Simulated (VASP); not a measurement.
The cell holds one CdSe (wurtzite) (1 0 -1 0) slab, with vacuum along c, ions free to move until forces fall under 0.03 eV/Å, no reconstruction beyond this cell, dipole correction on. Ionisation potential and electron affinity count from the cell's own band edges, surface states included.

Given:

```xyz
12
Lattice="7.1548 0.0000 0.0000 0.0000 4.3949 0.0000 0.0000 0.0000 26.7495" Properties=species:S:1:pos:R:3 pbc="T T T"
Cd     0.3468     0.0000    17.1800
Cd     3.4251     2.1975    16.6684
Cd     7.0523     2.1975    13.9314
Cd     3.4749     0.0000    12.8181
Cd     7.0025     0.0000    10.0811
Cd     3.9242     2.1975     9.5696
Se     2.7652     0.0000    18.0203
Se     6.1897     2.1975    16.5024
Se     2.6010     2.1975    14.0695
Se     6.1784     0.0000    12.6801
Se     2.6123     0.0000    10.2471
Se     6.3426     2.1975     8.7292
```

These are PBE GGA, VASP's PBE PAW potentials (set 64) (plane waves; VASP) values and carry that method's errors. Numerical set-up: 400 eV cut-off, 3×5×1 Γ-centred mesh, Gaussian smearing of 0.050 eV, potentials Cd Se.

```yaml
surface_energy: 0.24 J/m²
ionisation_potential: 5.70 eV
electron_affinity: 4.56 eV
band gap (on the k-mesh): 1.13 eV
```

The cell is a thin slab with vacuum, built from CdSe (wurtzite): (100) face.
